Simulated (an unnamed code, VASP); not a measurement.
# Ru (generalised stacking fault on (001) of Ru (basal plane)): VASP beside the unnamed code, part 2 of 2

Wanted: the spread between two codes on one cell, functional and k mesh. The cell is taken from a series of runs on this material, whose earlier steps may have relaxed, scaled, displaced or heated it; both programs get it as it stands.

VASP 6.6.1 and the unnamed code.

So far. Step 2 (VASP: single point, r2SCAN): The run ends at a pressure of -1.97 GPa, with forces up to 0.69 eV/Å.

### 3. The unnamed code: single point, r2SCAN

Level of this step: the unnamed code beside VASP: Kohn-Sham DFT, plane waves, r2SCAN (unnamed code).

The unnamed code runs on its default PAW (the set named soft_2) files.

The same cell, functional, mesh and smearing now go to the unnamed code, which takes its cutoff from its data sets.

Input file input.yaml:

```yaml
crystal:
  lattice:
    - [2.715, 0.0, 0.0]
    - [-1.3575, 2.35126, 0.0]
    - [0.40725, -0.23513, 25.68]
  atoms:
    - { symbol: Ru, position: [0.30534, 0.69466, 0.27981] }
    - { symbol: Ru, position: [0.96378, 0.03622, 0.36215] }
    - { symbol: Ru, position: [0.28882, 0.71118, 0.4451] }
    - { symbol: Ru, position: [0.94712, 0.05288, 0.52872] }
    - { symbol: Ru, position: [0.27215, 0.72785, 0.61187] }
    - { symbol: Ru, position: [0.93051, 0.06949, 0.69483] }
    - { symbol: Ru, position: [0.25554, 0.74446, 0.77791] }
    - { symbol: Ru, position: [0.9139, 0.0861, 0.86087] }
    - { symbol: Ru, position: [0.23893, 0.76107, 0.94402] }
    - { symbol: Ru, position: [0.89723, 0.10277, 0.02764] }
    - { symbol: Ru, position: [0.22228, 0.77772, 0.11059] }
    - { symbol: Ru, position: [0.88071, 0.11929, 0.19293] }
kpoints:
  mp_grid: { grid: [11, 11, 1] }
hamiltonian:
  xc: r2scan
scf:
  occupations: { method: fermi_dirac, width: 0.1 }
output:
  forces: true
```

Run with:

```
$ dft run input.yaml --threads 6 --pin off --max-ram 102400MiB --backend cuda --events-out ev --progress --plain --runs-dir out
```

Numbers of over 12 decimals in the logs are rounded to 6 here.

What it wrote:

```text
Warning: the atoms were moved onto the symmetric positions of the space group found under crystal.symmetry.tolerance 1.0e-5 (fractional; no operation is sought that the atoms, as they stand in a round, miss by more than twice it, and no atom is moved by as much as it), and the run uses the moved positions. Before a round's move an operation carried an atom to 3.92e-5 Å from where it should land, the largest such dist [...]
Engine: dft, x86_64-unknown-linux-gnu
Pseudopotentials: kind: paw
Pseudopotential: Ru, paw, valence charge 16, recommended cutoff 500 eV (meta_gga), Ru.paw
Functional definition: r2SCAN
  parameter k0 = 0.174
  parameter k1 = 0.065
  parameter a1 = 4.9479
  exchange = r2scan_x(k0 = k0, k1 = k1, a1 = a1)
  correlation = r2scan_c
device memory: the entry about to start is reckoned to put 6.9 GiB on a device that reports 65.2 GiB free
GPU FFT provider: cuFFT
GPU libraries: cuBLAS 13.8.2, cuFFT 12.4.0, cuSOLVER 12.3.4
Crystal: 12 atoms, lattice volume = 163.933 Å³
Basis set: ecut = 500 eV, 4079 PW (Γ), exchange–correlation on 80×80×768 points (64 copies of the dense FFT grid, shifted against one another)
Bands: 116, of which v1, the nominal top of the filled ones, is band 96 counted from 1 (95 counted from 0)
Symmetry: 4 space group operations
Space group: C2/m (ITA 12), of the structure as read, at distance tolerance 5.5e-5 Å
k-points: 36 of 121
Non-local potential: Ru, projectors of the file, l = 0: 3, l = 1: 2, l = 2: 2, l = 3: 1
PAW form: soft (Blöchl's): semilocal exchange-correlation on the pseudo side does not see the compensation charge
PAW frozen core: Ru, regenerated for the run's functional (the file was generated under x = pbe(κ = 0.804, μ = 0.219515), c = pbe(β = 0.066725))
PAW one-centre angular grid: Ru, 590 points (default); XC on 160 Gauss nodes
Initial density: superposition of atomic densities (neutral atoms: chi_scale 0, normalization atom), corrected by the library's trained network
Initial wavefunctions: pseudopotential atomic-orbital guess
GPU buffer pool allocated for 76800 grid points (all kernels)
GPU transforms: local potential and band sums: pruned to the plane-wave sphere, on 20×20×192
Functional: x = r2scan, c = r2scan; τ floored in thin density (d = 2e-4 eV/Å³)
SCF iter   1: F=—  HF=-70688.182605 eV  |F-HF|=—  |Δ(HF+E_count)|=         —  Δρ=1.17e-2  dr2=1.11e0  dr2_τ=8.78e-2  ethr=1.77e-3  ⟨swp⟩=5.0  Hψ=13116  notcnv=0  defer=12
preconditioner: auto → Kerker (q_TF=auto, 2.801 Å⁻¹)  [metal: Δε(μ)=0.012 eV  Ē_g=5.272 eV  σ=0.100 eV  W_gap=0.03  n_scr=64 (ndim 8)  ℏωp=28.4 eV  f_vac=0.000  D(μ)=10.67/eV (n_scr^D=130)]
SCF iter   2: F=—  HF=-70688.307708 eV  |F-HF|=—  |Δ(HF+E_count)|=   1.25e-1  Δρ=6.82e-3  dr2=1.00e-1  dr2_τ=6.66e-3  ethr=5.77e-4  ⟨swp⟩=1.4  Hψ=4887  notcnv=0  defer=19
SCF iter   3: F=—  HF=-70688.319028 eV  |F-HF|=—  |Δ(HF+E_count)|=   1.13e-2  Δρ=3.71e-3  dr2=1.14e-1  dr2_τ=2.09e-3  ethr=5.21e-5  ⟨swp⟩=1.0  Hψ=4168  notcnv=0  defer=19
SCF iter   4: F=—  HF=-70688.325163 eV  |F-HF|=—  |Δ(HF+E_count)|=   6.13e-3  Δρ=1.17e-3  dr2=8.45e-3  dr2_τ=3.49e-4  ethr=5.21e-5  ⟨swp⟩=1.0  Hψ=4158  notcnv=0  defer=19
SCF iter   5: F=—  HF=-70688.326031 eV  |F-HF|=—  |Δ(HF+E_count)|=   8.69e-4  Δρ=6.78e-4  dr2=4.03e-3  dr2_τ=1.45e-4  ethr=4.40e-6  ⟨swp⟩=1.4  Hψ=4284  notcnv=0  defer=19
SCF iter   6: F=—  HF=-70688.326490 eV  |F-HF|=—  |Δ(HF+E_count)|=   4.59e-4  Δρ=1.76e-4  dr2=6.19e-4  dr2_τ=1.15e-5  ethr=2.10e-6  ⟨swp⟩=1.0  Hψ=4162  notcnv=0  defer=19
SCF iter   7: F=—  HF=-70688.324915 eV  |F-HF|=—  |Δ(HF+E_count)|=   1.58e-3  Δρ=9.71e-5  dr2=1.66e-4  dr2_τ=2.07e-6  ethr=3.22e-7  ⟨swp⟩=1.7  Hψ=4201  notcnv=0  defer=19
SCF iter   8: F=—  HF=-70688.324908 eV  |F-HF|=—  |Δ(HF+E_count)|=   6.68e-6  Δρ=4.22e-5  dr2=5.26e-6  dr2_τ=3.64e-7  ethr=8.63e-8  ⟨swp⟩=2.0  Hψ=4412  notcnv=0  defer=19
SCF iter   9: F=—  HF=-70688.325387 eV  |F-HF|=—  |Δ(HF+E_count)|=   4.79e-4  Δρ=1.98e-5  dr2=4.43e-6  dr2_τ=1.32e-7  ethr=2.74e-9  ⟨swp⟩=2.0  Hψ=7127  notcnv=0  defer=19
SCF iter  10: F=—  HF=-70688.325387 eV  |F-HF|=—  |Δ(HF+E_count)|=   1.43e-7  Δρ=9.55e-6  dr2=1.89e-6  dr2_τ=2.04e-8  ethr=2.31e-9  ⟨swp⟩=1.0  Hψ=4158  notcnv=0  defer=19
SCF iter  11: F=—  HF=-70688.325387 eV  |F-HF|=—  |Δ(HF+E_count)|=   1.19e-7  Δρ=5.97e-6  dr2=8.03e-7  dr2_τ=1.04e-8  ethr=9.83e-10  ⟨swp⟩=1.0  Hψ=4157  notcnv=0  defer=19
SCF iter  12: F=-70688.325387 eV  HF=-70688.325387 eV  |F-HF|=5.03e-8  |Δ(HF+E_count)|=   1.48e-8  Δρ=2.50e-6  dr2=5.91e-8  dr2_τ=7.72e-10  ethr=5.21e-11  ⟨swp⟩=3.0  Hψ=15332  notcnv=0
SCF 1 converged in 12 iterations: F = -70688.325387 eV  dr2 = 5.91e-8
  greatest PAW one-centre occupation: 0.996 electrons in one spin orbital (limit 2), on the Ru atom at site 11 (counted from 0), in its partial waves of l = 1
SCF converged after 12 iterations
Free energy (F): -70688.325387 eV
Harris-Foulkes:  -70688.325387 eV  (|F-HF|=5.03e-8)
Internal energy: -70687.981242 eV  (E = F + TS)
E sigma→0 (E₀):  -70688.153315 eV
Entropy (-TS):   -0.344145 eV (-28.679 meV/atom)
Fermi energy:    23.179789 eV
--- Per-component energies (eV) ---
  E_band       = -858.775729
  E_kinetic    = 6166.519893
  E_local      = -15184.075795  (includes V_loc(G=0)·N_el)
  E_nonlocal   = 4113.864782
  E_hartree    = 4880.363244
  E_xc         = -2209.699967
  E_vxc        = -3201.256037  (∫ρ·V_xc dr)
  E_paw        = -41746.191129  (= ΣΔE_a)
  E_vpaw       = -2739.884476  (= ΣTr[D̂ρ^β])
  E_aug_tail   = 0.001168  (compensation charges beyond the density's cutoff)
  E_vtau       = 225.326382  (kinetic-family band-sum trace: ∫τ·v_τ [+ j·A + Jᵃ·Aᵃ] dr)
  E_ewald      = -26705.031970
  E_core_change = -3.731467  (= ΣΔE_core)
  E_smearing   = -0.344145  (= −TS)
  E_closure    = -0.000000  (closes the sum)
  Σ components = -70688.325387   (vs F -70688.325387, Δ=0.00e0)
--- Forces (eV/Å), atoms counted from 1 ---
  atom   1  Ru    -0.59284728     0.34228054     0.02746588
  atom   2  Ru     0.08230856    -0.04752087     0.01816405
  atom   3  Ru     0.00205439    -0.00118610     0.00797939
  atom   4  Ru    -0.02811302     0.01623106    -0.00823676
  atom   5  Ru     0.00661734    -0.00382052    -0.05008492
  atom   6  Ru    -0.01904003     0.01099277    -0.02516600
  atom   7  Ru     0.01904003    -0.01099277     0.02516600
  atom   8  Ru    -0.00661734     0.00382052     0.05008492
  atom   9  Ru     0.02811302    -0.01623106     0.00823676
  atom  10  Ru    -0.00205439     0.00118610    -0.00797939
  atom  11  Ru    -0.08230856     0.04752087    -0.01816405
  atom  12  Ru     0.59284728    -0.34228054    -0.02746588
  max |Σ_I F_I| component: 5.55e-17 eV/Å
```

The job ended after 3.7 s (1 × NVIDIA H100 80GB HBM3 with 6 threads of AMD EPYC 7R13 (Zen 3), shared host; peak memory 1 GiB).

### 4. Differences

Known differences besides the potentials themselves: VASP keeps PBE cores, the unnamed code makes them for the functional; the data sets hold 192 valence electrons in the unnamed code (on its default PAW (the set named soft_2) files) and 168 in VASP; the cutoff is 500 eV in the unnamed code and 440 eV in VASP. Total energies have different zeros and are not compared.

Forces on 8 of the 12 atoms, those with the largest forces and the largest differences (eV/Å; atoms numbered as in POSCAR):

| atom | unnamed code x, y, z | VASP x, y, z |
| --- | --- | --- |
| Ru1 | -0.593, 0.342, 0.027 | -0.593, 0.343, 0.008 |
| Ru2 | 0.082, -0.048, 0.018 | 0.082, -0.047, 0.022 |
| Ru4 | -0.028, 0.016, -0.008 | -0.028, 0.016, -0.011 |
| Ru5 | 0.007, -0.004, -0.050 | 0.007, -0.004, -0.051 |
| Ru8 | -0.007, 0.004, 0.050 | -0.007, 0.004, 0.051 |
| Ru10 | -0.002, 0.001, -0.008 | -0.002, 0.001, -0.013 |
| Ru11 | -0.082, 0.048, -0.018 | -0.082, 0.047, -0.022 |
| Ru12 | 0.593, -0.342, -0.027 | 0.594, -0.343, -0.008 |

The forces differ by 4.9 meV/Å r.m.s., which is 3.0 % of the r.m.s. force of 0.164 eV/Å (both taken over all components).

### 5. What came out

```yaml
r_m_s_force_difference_single_point_r2scan: 4.9 meV/Å
```

In words: The r.m.s. force difference is 4.9 meV/Å (single point, r2SCAN), within the 12 meV/Å picked in this series as the mark of a large difference. The data sets hold unlike numbers of valence electrons (192 in the unnamed code and 168 in VASP), so part of the differences may come from the potentials. Such differences can come from data sets, numerical settings and the points named under the comparisons, not from the functional's error against experiment.

[Lines on the potential files, build, host, timing and source positions are cut from VASP's logs without a mark.]

[Logs are printed without paths, hosts, clocks, repeated set-up lines and the standing remarks that a program may print on its own settings, such as how far it seeks lower states.]

[Hosts, paths, dates, database ids (printed as entryN), source tags and the programs' standing remarks are cut or masked in the printed files.]

[VASP runs that did not converge can be left out without a line of their own.]
